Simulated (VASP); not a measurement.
The cell holds one Li (bcc) (110) slab, with vacuum along c, ions free to move until forces fall under 0.03 eV/Å, no reconstruction beyond this cell, dipole correction on.

Consider the following.

```
Li
1.0
    2.96969     0.00000     0.00000
   -0.98990     2.79985     0.00000
    0.00000     0.00000    24.43723
Li
4
Direct
  0.75000   0.25000   0.35248
  0.25000   0.75000   0.44929
  0.75000   0.25000   0.55071
  0.25000   0.75000   0.64752
```

The numbers are results of PBE GGA, VASP's PBE PAW potentials (set 64) (plane waves; VASP), not measurements. Numerical set-up: 450 eV cut-off, 10×10×1 Γ-centred mesh, first-order Methfessel-Paxton smearing of 0.10 eV, potentials Li_sv.

Slab and bulk use different k-meshes, so the surface energy is good to a few per cent at best.

Task: Predict its surface energy, work function, band gap (on the k-mesh).

Result: 
| Quantity | Result |
|---|---|
| surface energy | 0.49 J/m² |
| work function | 3.25 eV |
| band gap (on the k-mesh) | none (metal, semimetal or under 0.01 eV) |

The cell is a thin slab with vacuum, built from Li (bcc): (110) face.
